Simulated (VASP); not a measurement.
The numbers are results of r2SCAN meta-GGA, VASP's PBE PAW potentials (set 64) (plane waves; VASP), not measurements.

VASP input:

File POSCAR:
```
Se
1
  4.5013467354  -7.7965612176   0.0000000000
  4.5013467354   7.7965612176   0.0000000000
  0.0000000000   0.0000000000   9.9716795360
Se
24
Direct
  0.0000000000   0.1087827694   0.3333335000
  0.0000000000   0.1087827694   0.8333335000
  0.0000000000   0.6087827694   0.3333335000
  0.0000000000   0.6087827694   0.8333335000
  0.5000000000   0.1087827694   0.3333335000
  0.5000000000   0.1087827694   0.8333335000
  0.5000000000   0.6087827694   0.3333335000
  0.5000000000   0.6087827694   0.8333335000
  0.3912172306   0.3912172306   0.0000000000
  0.3912172306   0.3912172306   0.5000000000
  0.3912172306   0.8912172306   0.0000000000
  0.3912172306   0.8912172306   0.5000000000
  0.8912172306   0.3912172306   0.0000000000
  0.8912172306   0.3912172306   0.5000000000
  0.8912172306   0.8912172306   0.0000000000
  0.8912172306   0.8912172306   0.5000000000
  0.1087827694   0.0000000000   0.1666665000
  0.1087827694   0.0000000000   0.6666665000
  0.1087827694   0.5000000000   0.1666665000
  0.1087827694   0.5000000000   0.6666665000
  0.6087827694   0.0000000000   0.1666665000
  0.6087827694   0.0000000000   0.6666665000
  0.6087827694   0.5000000000   0.1666665000
  0.6087827694   0.5000000000   0.6666665000
```

File KPOINTS:
```
Automatic mesh
0
Gamma
2 2 2
0 0 0
```

File QPOINTS:
```
k-points along high-symmetry lines
8
Line-mode
Cartesian
  0.000000   0.000000   0.000000 ! GAMMA
  0.111078  -0.064131   0.000000 ! M

  0.111078  -0.064131   0.000000 ! M
  0.148104   0.000000   0.000000 ! K

  0.148104   0.000000   0.000000 ! K
  0.000000   0.000000   0.000000 ! GAMMA

  0.000000   0.000000   0.000000 ! GAMMA
  0.000000   0.000000   0.100284 ! A

  0.000000   0.000000   0.100284 ! A
  0.111078  -0.064131   0.100284 ! L

  0.111078  -0.064131   0.100284 ! L
  0.148104   0.000000   0.100284 ! H

  0.148104   0.000000   0.100284 ! H
  0.000000   0.000000   0.100284 ! A

  0.111078  -0.064131   0.100284 ! L
  0.111078  -0.064131   0.000000 ! M

  0.148104   0.000000   0.100284 ! H
  0.148104   0.000000   0.000000 ! K
```

INCAR:
```
ALGO=Normal   # blocked Davidson
METAGGA=R2SCAN
ENCUT=400   # plane-wave cut-off (eV)
POTIM=0.015
NELM=100
IBRION=6   # finite differences
SYSTEM=Se
LCHARG=.FALSE.
EDIFF=1E-7   # SCF stop (eV)
LREAL=.FALSE.
ISMEAR=0   # Gaussian
NSW=1   # most ionic steps
LMAXMIX=4   # l cut-off of mixed one-centre charges
LMIXTAU=.TRUE.
LWAVE=.FALSE.
PREC=Accurate
NFREE=2
SIGMA=0.05
ISIF=2   # forces and stress, cell fixed
LPHON_DISPERSION=.TRUE.
LASPH=.TRUE.
```

POTCAR, in this order: Se (PBE.64 set). Program: vasp_std.

The run wrote:

OSZICAR:
```
       N       E                     dE             d eps       ncg     rms          rms(c)
DAV:   1     0.527352029916E+03    0.52735E+03   -0.51253E+04   688   0.116E+03
DAV:   2    -0.289525232687E+03   -0.81688E+03   -0.78965E+03   888   0.216E+02
DAV:   3    -0.369003292744E+03   -0.79478E+02   -0.78517E+02   778   0.743E+01
DAV:   4    -0.371836334963E+03   -0.28330E+01   -0.28094E+01   984   0.121E+01
DAV:   5    -0.371895082002E+03   -0.58747E-01   -0.58531E-01   842   0.180E+00    0.197E+01
DAV:   6    -0.364154312840E+03    0.77408E+01   -0.19470E+00   800   0.533E+00    0.138E+01
DAV:   7    -0.327219672937E+03    0.36935E+02   -0.16686E+01   736   0.107E+01    0.608E+00
DAV:   8    -0.340267206370E+03   -0.13048E+02   -0.45444E+00   752   0.719E+00    0.152E+00
DAV:   9    -0.341164738866E+03   -0.89753E+00   -0.40847E-01   794   0.169E+00    0.158E+00
DAV:  10    -0.343077541375E+03   -0.19128E+01   -0.52519E-01   756   0.297E+00    0.279E-01
DAV:  11    -0.343364953169E+03   -0.28741E+00   -0.12748E-01   746   0.151E+00    0.181E-01
DAV:  12    -0.343353624448E+03    0.11329E-01   -0.30673E-02   788   0.845E-01    0.157E-01
DAV:  13    -0.343385476444E+03   -0.31852E-01   -0.15132E-02   734   0.568E-01    0.583E-02
DAV:  14    -0.343386158101E+03   -0.68166E-03   -0.95233E-04   816   0.129E-01    0.329E-02
DAV:  15    -0.343386431141E+03   -0.27304E-03   -0.83726E-04   740   0.139E-01    0.161E-02
DAV:  16    -0.343386717480E+03   -0.28634E-03   -0.91552E-05   816   0.381E-02    0.942E-03
DAV:  17    -0.343386910651E+03   -0.19317E-03   -0.82195E-05   748   0.436E-02    0.365E-03
DAV:  18    -0.343386895332E+03    0.15319E-04   -0.62223E-06   816   0.111E-02    0.471E-03
DAV:  19    -0.343386909740E+03   -0.14408E-04   -0.38170E-06   764   0.101E-02    0.141E-03
DAV:  20    -0.343386913316E+03   -0.35754E-05   -0.80265E-07   800   0.362E-03    0.674E-04
DAV:  21    -0.343386913456E+03   -0.14035E-06   -0.59320E-08   476   0.108E-03    0.651E-04
DAV:  22    -0.343386913378E+03    0.78310E-07   -0.36769E-08   422   0.741E-04
   1 F= -.34338691E+03 E0= -.34338691E+03  d E =-.400509E-13
 Found     2 degrees of freedom:
       N       E                     dE             d eps       ncg     rms          rms(c)
DAV:   1    -0.343385022346E+03    0.18911E-02   -0.20457E-01  1412   0.115E+00    0.153E-01
DAV:   2    -0.343386248756E+03   -0.12264E-02   -0.85977E-03  1608   0.233E-01    0.524E-02
DAV:   3    -0.343386373145E+03   -0.12439E-03   -0.34117E-04  1712   0.547E-02    0.363E-02
DAV:   4    -0.343386365976E+03    0.71690E-05   -0.85572E-05  1624   0.338E-02    0.115E-02
DAV:   5    -0.343386381389E+03   -0.15413E-04   -0.66524E-05  1512   0.311E-02    0.495E-03
DAV:   6    -0.343386392896E+03   -0.11508E-04   -0.88086E-06  1600   0.115E-02    0.337E-03
DAV:   7    -0.343386393092E+03   -0.19569E-06   -0.93645E-07  1736   0.298E-03    0.154E-03
DAV:   8    -0.343386393333E+03   -0.24138E-06   -0.46259E-07  1584   0.267E-03    0.860E-04
DAV:   9    -0.343386393438E+03   -0.10421E-06   -0.11059E-07   952   0.142E-03    0.409E-04
DAV:  10    -0.343386393470E+03   -0.32865E-07   -0.66105E-08   856   0.107E-03
   2 F= -.34338639E+03 E0= -.34338639E+03  d E =-.339406E-13
       N       E                     dE             d eps       ncg     rms          rms(c)
DAV:   1    -0.343381330656E+03    0.50628E-02   -0.61145E-01  1376   0.186E+00    0.297E-01
DAV:   2    -0.343385808886E+03   -0.44782E-02   -0.27333E-02  1608   0.413E-01    0.963E-02
DAV:   3    -0.343386296863E+03   -0.48798E-03   -0.12100E-03  1748   0.107E-01    0.626E-02
DAV:   4    -0.343386254293E+03    0.42569E-04   -0.38856E-04  1624   0.737E-02    0.209E-02
DAV:   5    -0.343386364792E+03   -0.11050E-03   -0.27111E-04  1538   0.625E-02    0.790E-03
DAV:   6    -0.343386402533E+03   -0.37741E-04   -0.26233E-05  1600   0.198E-02    0.580E-03
DAV:   7    -0.343386402969E+03   -0.43560E-06   -0.31531E-06  1770   0.596E-03    0.270E-03
DAV:   8    -0.343386403462E+03   -0.49315E-06   -0.18775E-06  1600   0.560E-03    0.159E-03
DAV:   9    -0.343386403826E+03   -0.36422E-06   -0.51220E-07  1546   0.314E-03    0.727E-04
DAV:  10    -0.343386403879E+03   -0.53583E-07   -0.12164E-07   952   0.160E-03
   3 F= -.34338640E+03 E0= -.34338640E+03  d E =-.352734E-13
       N       E                     dE             d eps       ncg     rms          rms(c)
DAV:   1    -0.343383106607E+03    0.32972E-02   -0.40606E-01  1376   0.154E+00    0.188E-01
DAV:   2    -0.343385686248E+03   -0.25796E-02   -0.18744E-02  1600   0.347E-01    0.707E-02
DAV:   3    -0.343385947569E+03   -0.26132E-03   -0.82873E-04  1800   0.800E-02    0.511E-02
DAV:   4    -0.343385907512E+03    0.40057E-04   -0.17902E-04  1600   0.509E-02    0.180E-02
DAV:   5    -0.343385973695E+03   -0.66183E-04   -0.16507E-04  1552   0.490E-02    0.771E-03
DAV:   6    -0.343385994033E+03   -0.20338E-04   -0.15433E-05  1600   0.157E-02    0.650E-03
DAV:   7    -0.343385993228E+03    0.80465E-06   -0.16909E-06  1712   0.477E-03    0.357E-03
DAV:   8    -0.343385994653E+03   -0.14249E-05   -0.19613E-06  1600   0.520E-03    0.119E-03
DAV:   9    -0.343385994945E+03   -0.29209E-06   -0.55219E-07  1544   0.308E-03    0.843E-04
DAV:  10    -0.343385994999E+03   -0.54417E-07   -0.86654E-08   888   0.133E-03
   4 F= -.34338599E+03 E0= -.34338599E+03  d E =-.471923E-13
       N       E                     dE             d eps       ncg     rms          rms(c)
DAV:   1    -0.343380215048E+03    0.57799E-02   -0.58693E-01  1376   0.188E+00    0.346E-01
DAV:   2    -0.343385461005E+03   -0.52460E-02   -0.29426E-02  1664   0.441E-01    0.105E-01
DAV:   3    -0.343385867480E+03   -0.40648E-03   -0.11179E-03  1670   0.105E-01    0.590E-02
DAV:   4    -0.343385862574E+03    0.49061E-05   -0.35547E-04  1600   0.712E-02    0.225E-02
DAV:   5    -0.343385901061E+03   -0.38487E-04   -0.31528E-04  1518   0.662E-02    0.942E-03
DAV:   6    -0.343385994548E+03   -0.93487E-04   -0.52222E-05  1584   0.267E-02    0.785E-03
DAV:   7    -0.343385994235E+03    0.31238E-06   -0.36608E-06  1716   0.643E-03    0.383E-03
DAV:   8    -0.343385996673E+03   -0.24380E-05   -0.44282E-06  1584   0.780E-03    0.181E-03
DAV:   9    -0.343385997496E+03   -0.82268E-06   -0.81592E-07  1548   0.392E-03    0.951E-04
DAV:  10    -0.343385997547E+03   -0.50493E-07   -0.10999E-07   992   0.148E-03
   5 F= -.34338600E+03 E0= -.34338600E+03  d E =-.367051E-13
```

OUTCAR:
```
------------------------ aborting loop because EDIFF is reached ----------------------------------------
  FORCE on cell =-STRESS in cart. coord.  units (eV):
  Direction    XX          YY          ZZ          XY          YZ          ZX
  --------------------------------------------------------------------------------------
  Total       -0.3014369     -0.1987138      0.1265722     -0.0283665      0.1495542      0.0845396
  in kB       -0.6900223     -0.4548779      0.2897378     -0.0649341      0.3423461      0.1935204
  external PRESSURE =      -0.2850541 kB  Pullay stress =       0.0000000 kB
  volume of cell :      699.91
      direct lattice vectors                 reciprocal lattice vectors
     4.501346735 -7.796561218  0.000000000     0.111077868 -0.064130837  0.000000000
     4.501346735  7.796561218  0.000000000     0.111077868  0.064130837  0.000000000
     0.000000000  0.000000000  9.971679536     0.000000000  0.000000000  0.100284009
 POSITION                                       TOTAL-FORCE (eV/Angst)
 -----------------------------------------------------------------------------------
      0.48967      0.84813      3.30889        -0.021099      0.015093      0.122542
      0.48967      0.84813      8.30973        -0.000601      0.000183      0.007193
      2.74034      4.74641      3.32389        -0.000481      0.000209      0.001198
      2.74034      4.74641      8.30973        -0.000469      0.000189     -0.000211
      2.74034     -3.05015      3.32389         0.000908     -0.000328      0.000898
      2.74034     -3.05015      8.30973        -0.000357      0.000226     -0.000358
      4.99102      0.84813      3.32389         0.000672     -0.000783      0.000890
      4.99102      0.84813      8.30973        -0.000483      0.000053     -0.000391
      3.52201      0.00000      0.00000         0.001135      0.000131     -0.000686
      3.52201      0.00000      4.98584        -0.001122      0.000273     -0.001819
      5.77268      3.89828      0.00000        -0.001049     -0.001096     -0.001030
      5.77268      3.89828      4.98584         0.000037     -0.000235      0.000489
      5.77268     -3.89828      0.00000        -0.000068      0.000851     -0.000677
      5.77268     -3.89828      4.98584         0.000277     -0.001587     -0.001789
      8.02336      0.00000      0.00000        -0.012767      0.000757     -0.022570
      8.02336      0.00000      4.98584         0.035816      0.013305     -0.037118
      0.48967     -0.84813      1.66194         0.006423     -0.040359     -0.039570
      0.48967     -0.84813      6.64778        -0.007226      0.010605     -0.022144
      2.74034      3.05015      1.66194         0.001448      0.000755     -0.001727
      2.74034      3.05015      6.64778        -0.000856     -0.000210     -0.000561
      2.74034     -4.74641      1.66194        -0.000920      0.001029     -0.001731
      2.74034     -4.74641      6.64778         0.000355     -0.000917     -0.000570
      4.99102     -0.84813      1.66194         0.000132      0.000247      0.000614
      4.99102     -0.84813      6.64778         0.000296      0.001610     -0.000872
 -----------------------------------------------------------------------------------
    total drift:                                0.000150      0.000022      0.000383
  FREE ENERGIE OF THE ION-ELECTRON SYSTEM (eV)
  ---------------------------------------------------
  free  energy   TOTEN  =      -343.3859975466 eV

  energy  without entropy=     -343.3859975466  energy(sigma->0) =     -343.38599755
```
(Selected blocks of OUTCAR.)

The cell is a supercell, built from Se (trig).
